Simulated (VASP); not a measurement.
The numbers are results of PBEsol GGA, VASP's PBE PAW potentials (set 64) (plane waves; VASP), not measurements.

The input files of a VASP run:

### INCAR
```
# general
SYSTEM  =  Be
PREC    =  Accurate
ENCUT   =  520   # plane-wave cut-off (eV)
LREAL   =  F
LASPH   =  T   # aspherical one-centre terms

# electronic loop
EDIFF   =  1E-6   # SCF stop (eV)
NELM    =  100
ALGO    =  Normal   # blocked Davidson

# smearing
ISMEAR  =  1
SIGMA   =  0.1

# functional
GGA     =  PS   # PBEsol

# ions
IBRION  =  2
NSW     =  60
ISIF    =  3
EDIFFG  =  -0.01   # ionic stop

# output
LWAVE   =  F
LCHARG  =  F
```

**KPOINTS**
```
Automatic mesh
0
Gamma
17 17 9
0 0 0
```

**POSCAR**
```
Be
1
    1.1302746519    -1.9576929557    -0.0000000000
    1.1302746519     1.9576929557     0.0000000000
    0.0000000000    -0.0000000000     3.5514514674
Be
2
Direct
  0.3333330000   0.6666670000   0.2500000000
  0.6666670000   0.3333330000   0.7500000000
```

POTCAR, in this order: Be (PBE.64 set). Program: vasp_std.

Output

### OSZICAR
```
       N       E                     dE             d eps       ncg     rms          rms(c)
DAV:   1    -0.315556038896E+01   -0.31556E+01   -0.17809E+03  1986   0.546E+02
DAV:   2    -0.799470958462E+01   -0.48391E+01   -0.47163E+01  3006   0.628E+01
DAV:   3    -0.802484660007E+01   -0.30137E-01   -0.30142E-01  2556   0.463E+00
DAV:   4    -0.802487930582E+01   -0.32706E-04   -0.32706E-04  2958   0.143E-01
DAV:   5    -0.802487934620E+01   -0.40385E-07   -0.40719E-07  2562   0.210E-03    0.125E+00
DAV:   6    -0.800147386061E+01    0.23405E-01   -0.26651E-03  2142   0.741E-01    0.762E-01
DAV:   7    -0.799166516420E+01    0.98087E-02   -0.37978E-03  2262   0.765E-01    0.145E-02
DAV:   8    -0.799166338867E+01    0.17755E-05   -0.14517E-05  3036   0.372E-02    0.609E-03
DAV:   9    -0.799166403877E+01   -0.65010E-06   -0.46346E-07  2196   0.649E-03
   1 F= -.79916640E+01 E0= -.79917398E+01  d E =-.799166E+01
```

**OUTCAR**
```
------------------------ aborting loop because EDIFF is reached ----------------------------------------
  FORCE on cell =-STRESS in cart. coord.  units (eV):
  Direction    XX          YY          ZZ          XY          YZ          ZX
  --------------------------------------------------------------------------------------
  Total        0.0154450      0.0154450     -0.0016311      0.0000000      0.0000000      0.0000000
  in kB        1.5744694      1.5744691     -0.1662798      0.0000000      0.0000000      0.0000000
  external PRESSURE =       0.9942196 kB  Pullay stress =       0.0000000 kB
  volume of cell :       15.72
      direct lattice vectors                 reciprocal lattice vectors
     1.130274652 -1.957692956  0.000000000     0.442370356 -0.255402666  0.000000000
     1.130274652  1.957692956  0.000000000     0.442370356  0.255402666  0.000000000
     0.000000000  0.000000000  3.551451467     0.000000000  0.000000000  0.281575015
 POSITION                                       TOTAL-FORCE (eV/Angst)
 -----------------------------------------------------------------------------------
      1.13027      0.65257      0.88786        -0.000000      0.000000      0.000000
      1.13027     -0.65257      2.66359         0.000000     -0.000000      0.000000
 -----------------------------------------------------------------------------------
    total drift:                                0.000000     -0.000003      0.000005
  FREE ENERGIE OF THE ION-ELECTRON SYSTEM (eV)
  ---------------------------------------------------
  free  energy   TOTEN  =        -7.9916640388 eV

  energy  without entropy=       -7.9918914216  energy(sigma->0) =       -7.99173983

 reached required accuracy - stopping structural energy minimisation
```
(Selected blocks of OUTCAR.)

**OUTCAR**
```
 val. band max:        6.9459750102   @ k =   0.2941   0.2941   0.0000

 cond. band min:       7.0248999755   @ k =   0.2941   0.2353   0.0000


 Fermi energy:         6.9735723806

 k-point     1 :       0.0000    0.0000    0.0000
  band No.  band energies     occupation
      1      -4.3117      2.00000
      2       2.6050      2.00000
      3       8.2510     -0.00000
      4      23.0888      0.00000
      5      23.0888      0.00000
      6      25.9590      0.00000

 k-point     2 :       0.0588    0.0000    0.0000
  band No.  band energies     occupation
      1      -4.2124      2.00000
      2       2.7358      2.00000
      3       8.2788     -0.00000
      4      22.2623      0.00000
      5      22.4671      0.00000
      6      25.9731      0.00000

 k-point     3 :       0.1176    0.0000    0.0000
  band No.  band energies     occupation
      1      -3.9144      2.00000
      2       3.1278      2.00000
      3       8.3544     -0.00000
      4      20.2923      0.00000
      5      21.2586      0.00000
      6      25.9160      0.00000

 k-point     4 :       0.1765    0.0000    0.0000
  band No.  band energies     occupation
      1      -3.4173      2.00000
      2       3.7796      2.00000
      3       8.4441     -0.00000
      4      17.9347      0.00000
      5      20.0072      0.00000
      6      25.5353      0.00000

 k-point     5 :       0.2353    0.0000    0.0000
  band No.  band energies     occupation
      1      -2.7212      2.00000
      2       4.6880      2.00000
      3       8.4463     -0.00000
      4      15.7006      0.00000
      5      18.8817      0.00000
      6      23.6618      0.00000

 k-point     6 :       0.2941    0.0000    0.0000
  band No.  band energies     occupation
      1      -1.8284      2.00000
      2       5.8468      2.00000
      3       8.1096     -0.00000
      4      14.0331      0.00000
      5      17.9453      0.00000
      6      21.0758      0.00000
...
```

The solid is elemental Be in the hcp structure, a metal. The "val. band max" and "cond. band min" in OUTCAR are only the levels nearest the Fermi energy on this k-mesh, so their difference isn't a band gap. It was relaxed first. The start is the result of an earlier pass.
